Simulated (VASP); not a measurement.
OSZICAR of a VASP run on YCr₃ (space group Fm-3m):

### OSZICAR
```
       N       E                     dE             d eps       ncg     rms          rms(c)
DAV:   1     0.366979552624E+03    0.36698E+03   -0.20722E+04  1200   0.106E+03
DAV:   2    -0.120214009636E+02   -0.37900E+03   -0.36934E+03  1077   0.379E+02
DAV:   3    -0.327644865213E+02   -0.20743E+02   -0.19748E+02  1510   0.844E+01
DAV:   4    -0.338834281212E+02   -0.11189E+01   -0.11141E+01  1471   0.144E+01
DAV:   5    -0.339132916823E+02   -0.29864E-01   -0.29840E-01  1444   0.222E+00    0.480E+01
DAV:   6    -0.435313391082E+02   -0.96180E+01   -0.14130E+02  1329   0.601E+01    0.494E+01
DAV:   7    -0.484517632521E+02   -0.49204E+01   -0.19164E+02  1465   0.556E+01    0.440E+01
DAV:   8    -0.310181027803E+02    0.17434E+02   -0.37182E+01  1413   0.346E+01    0.232E+01
DAV:   9    -0.311736209316E+02   -0.15552E+00   -0.82829E+00  1298   0.130E+01    0.118E+01
DAV:  10    -0.317943233276E+02   -0.62070E+00   -0.63119E-01  1431   0.370E+00    0.811E+00
DAV:  11    -0.324025050438E+02   -0.60818E+00   -0.11772E+00  1374   0.492E+00    0.244E+00
DAV:  12    -0.324401867931E+02   -0.37682E-01   -0.31972E-01  1308   0.299E+00    0.176E+00
DAV:  13    -0.324336023882E+02    0.65844E-02   -0.59875E-02  1505   0.135E+00    0.133E+00
DAV:  14    -0.324362689499E+02   -0.26666E-02   -0.21946E-02  1471   0.702E-01    0.870E-01
DAV:  15    -0.324371996635E+02   -0.93071E-03   -0.55176E-03  1434   0.379E-01    0.404E-01
DAV:  16    -0.324365561840E+02    0.64348E-03   -0.21340E-03  1303   0.259E-01    0.196E-01
DAV:  17    -0.324364912175E+02    0.64966E-04   -0.61117E-04  1336   0.125E-01    0.105E-01
DAV:  18    -0.324365618786E+02   -0.70661E-04   -0.57215E-05  1309   0.388E-02    0.681E-02
DAV:  19    -0.324365799333E+02   -0.18055E-04   -0.41223E-05  1284   0.289E-02    0.276E-02
DAV:  20    -0.324365798079E+02    0.12541E-06   -0.17569E-05  1207   0.191E-02    0.924E-03
DAV:  21    -0.324365801723E+02   -0.36437E-06   -0.14785E-06   823   0.509E-03
   1 F= -.32436580E+02 E0= -.32434194E+02  d E =-.477165E-02  mag=     3.6815
```

Q: Which electronic solver shows in the log?

A: It is blocked Davidson (ALGO = Normal, or the opening steps of other solvers). The INCAR had ALGO = Normal.

Q: How was spin treated?

A: Collinear spin (ISPIN = 2): the summary line carries one mag value, 3.68 μB in the cell.

Q: Can the final energy be trusted as converged?

A: The calculation finished and met its thresholds. It stopped with EDIFF = 1E-6, NELM = 100 (PBE GGA, plane waves, VASP's PBE PAW potentials (set 64)).  The moments were started parallel, but the run ended ferrimagnetic: one Cr carries -3.59 μB and the other two 3.46 μB each. Other starting orders were not tried, so a lower state may exist.

The structure was generated: YCr3 was put into an ordered model structure, which need not be its known phase. The cell was not relaxed at this level, and its lattice was scaled by 0.98 from the generated cell before the run (-5.9 % in volume). The k-mesh is coarse (spacing up to 0.39 per Å, 2π included), so the numbers may not be converged in it.
